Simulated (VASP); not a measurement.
All values below come from PBE GGA, VASP's PBE PAW potentials (set 64) (plane waves; VASP 6.6.1).

VASP ran on this input.

INCAR:
```
ALGO = Normal
DIPOL = 0.5 0.5 0.5
EDIFF = 1E-6
ENCUT = 450
GGA = PE
IDIPOL = 3
ISMEAR = 0
LASPH = T
LCHARG = F
LDIPOL = T
LMAXMIX = 6
LORBIT = 11
LREAL = Auto
LVHAR = T
LWAVE = F
NELM = 100
NELMIN = 4
PREC = Normal
SIGMA = 0.05
SYSTEM = CeO2(110) slab
```

KPOINTS:
```
Automatic mesh
0
Gamma
5 4 1
0 0 0
```

### POSCAR
```
CeO2(110) slab
30.6039990
  0.1262449464   0.0000000000   0.0000000000
  0.0000000000   0.1785373007   0.0000000000
  0.0000000000   0.0000000000   0.9999999949
Ce O
8 16
Cartesian
  0.1262449464   0.0000000000   0.2818681864
  0.0631224732   0.0892686504   0.3389317893
  0.1262449464   0.0000000000   0.4045920831
  0.0631224732   0.0892686504   0.4676887848
  0.1262449464   0.0000000000   0.5323112101
  0.0631224732   0.0892686504   0.5954079118
  0.1262449464   0.0000000000   0.6610682056
  0.0631224732   0.0892686504   0.7181318086
  0.0631224732   0.0433662376   0.2781699025
  0.0000000000   0.0441365309   0.3421067801
  0.1262449464   0.1344007698   0.3421067801
  0.0631224732   0.1351710632   0.2781699025
  0.0631224732   0.0450646845   0.4070688730
  0.1262449464   0.0451364182   0.4694280638
  0.0000000000   0.1334008825   0.4694280638
  0.0631224732   0.1334726162   0.4070688730
  0.0631224732   0.0441322321   0.5305719311
  0.1262449464   0.0442039659   0.5929311219
  0.1262449464   0.1343333349   0.5929311219
  0.0631224732   0.1344050686   0.5305719311
  0.0631224732   0.0451321194   0.6578932149
  0.1262449464   0.0459024128   0.7218300924
  0.0000000000   0.1326348879   0.7218300924
  0.0631224732   0.1334051813   0.6578932149
```

POTCAR, in this order: Ce O (PBE.64 set). Program: vasp_std. Read from the step before: WAVECAR.

Output

OSZICAR:
```
       N       E                     dE             d eps       ncg     rms          rms(c)
DAV:   1    -0.206908222107E+03   -0.20691E+03   -0.10805E-03  3164   0.103E-01    0.867E-02
DAV:   2    -0.206908411544E+03   -0.18944E-03   -0.46654E-03  3460   0.232E-01    0.190E-01
DAV:   3    -0.206908119272E+03    0.29227E-03   -0.17347E-03  3460   0.160E-01    0.292E-02
DAV:   4    -0.206908119642E+03   -0.37024E-06   -0.17156E-04  3316   0.462E-02    0.205E-02
DAV:   5    -0.206908119320E+03    0.32256E-06   -0.33683E-05  2932   0.211E-02    0.786E-03
DAV:   6    -0.206908119327E+03   -0.69303E-08   -0.11787E-06  1556   0.708E-03
   1 F= -.20690812E+03 E0= -.20690812E+03  d E =-.136064E-11
```

File OUTCAR:
```
------------------------ aborting loop because EDIFF is reached ----------------------------------------
  FORCE on cell =-STRESS in cart. coord.  units (eV):
  Direction    XX          YY          ZZ          XY          YZ          ZX
  --------------------------------------------------------------------------------------
  Total      -15.3421833     -3.7875151     -6.7927511      0.0000000      0.0000000      0.0000000
  in kB      -38.0469852     -9.3926353    -16.8453012      0.0000000      0.0000000      0.0000000
  external PRESSURE =     -21.4283072 kB  Pullay stress =       0.0000000 kB
  volume of cell :      646.07
      direct lattice vectors                 reciprocal lattice vectors
     3.863600213  0.000000000  0.000000000     0.258825951  0.000000000  0.000000000
     0.000000000  5.463955373  0.000000000     0.000000000  0.183017600  0.000000000
     0.000000000  0.000000000 30.603998845     0.000000000  0.000000000  0.032675468
 POSITION                                       TOTAL-FORCE (eV/Angst)
 -----------------------------------------------------------------------------------
      0.00000      0.00000      8.62629        -0.000000     -0.000000      0.900458
      1.93180      2.73198     10.37267        -0.000000     -0.000000      0.454114
      0.00000      0.00000     12.38214        -0.000000     -0.000000      1.925223
      1.93180      2.73198     14.31315        -0.000000     -0.000000      0.929763
      0.00000      0.00000     16.29085        -0.000000     -0.000000     -0.929763
      1.93180      2.73198     18.22186        -0.000000     -0.000000     -1.925223
      0.00000      0.00000     20.23133        -0.000000     -0.000000     -0.454114
      1.93180      2.73198     21.97771        -0.000000     -0.000000     -0.900458
      1.93180      1.32718      8.51311        -0.000000     -0.501279      0.054082
      0.00000      1.35075     10.46984        -0.000000      0.038664     -0.624269
      0.00000      4.11320     10.46984        -0.000000     -0.038664     -0.624269
      1.93180      4.13678      8.51311         0.000000      0.501279      0.054082
      1.93180      1.37916     12.45794        -0.000000     -0.332395     -1.128760
      0.00000      1.38135     14.36638        -0.000000     -0.311783     -0.562911
      0.00000      4.08260     14.36638         0.000000      0.311783     -0.562911
      1.93180      4.08480     12.45794        -0.000000      0.332395     -1.128760
      1.93180      1.35062     16.23762         0.000000      0.311783      0.562911
      0.00000      1.35282     18.14606        -0.000000      0.332395      1.128760
      0.00000      4.11114     18.14606        -0.000000     -0.332395      1.128760
      1.93180      4.11333     16.23762        -0.000000     -0.311783      0.562911
      1.93180      1.38122     20.13416         0.000000     -0.038664      0.624269
      0.00000      1.40480     22.09089        -0.000000      0.501279     -0.054082
      0.00000      4.05916     22.09089        -0.000000     -0.501279     -0.054082
      1.93180      4.08273     20.13416        -0.000000      0.038664      0.624269
 -----------------------------------------------------------------------------------
    total drift:                                0.000000      0.000000      0.000000
  FREE ENERGIE OF THE ION-ELECTRON SYSTEM (eV)
  ---------------------------------------------------
  free  energy   TOTEN  =      -206.9081193268 eV

  energy  without entropy=     -206.9081193268  energy(sigma->0) =     -206.90811933

 total charge

# of ion       s       p       d       f       tot
--------------------------------------------------
    1        2.014   5.761   0.871   0.995   9.641
    2        2.008   5.802   0.829   0.942   9.581
    3        2.010   5.804   0.841   0.948   9.603
    4        2.014   5.809   0.887   0.959   9.669
    5        2.014   5.809   0.887   0.959   9.669
    6        2.010   5.804   0.841   0.948   9.603
    7        2.008   5.802   0.829   0.942   9.581
    8        2.014   5.761   0.871   0.995   9.641
    9        1.588   3.376   0.000   0.000   4.964
   10        1.586   3.445   0.000   0.000   5.031
   11        1.586   3.445   0.000   0.000   5.031
   12        1.588   3.376   0.000   0.000   4.964
   13        1.586   3.425   0.000   0.000   5.011
   14        1.586   3.425   0.000   0.000   5.011
   15        1.586   3.425   0.000   0.000   5.011
   16        1.586   3.425   0.000   0.000   5.011
   17        1.586   3.425   0.000   0.000   5.011
   18        1.586   3.425   0.000   0.000   5.011
   19        1.586   3.425   0.000   0.000   5.011
   20        1.586   3.425   0.000   0.000   5.011
   21        1.586   3.445   0.000   0.000   5.031
   22        1.588   3.376   0.000   0.000   4.964
   23        1.588   3.376   0.000   0.000   4.964
   24        1.586   3.445   0.000   0.000   5.031
--------------------------------------------------
tot         41.472 101.039   6.855   7.688 157.054
```
(Selected blocks of OUTCAR.)

The run did not end as a converged relaxation.  At this cut-off the stress carries a Pulay error, which pulls relaxed volumes low.

The cell is a thin slab with vacuum, built from CeO2 (fluorite): (110) face. The run is not spin-polarised, so no magnetic state was tried.
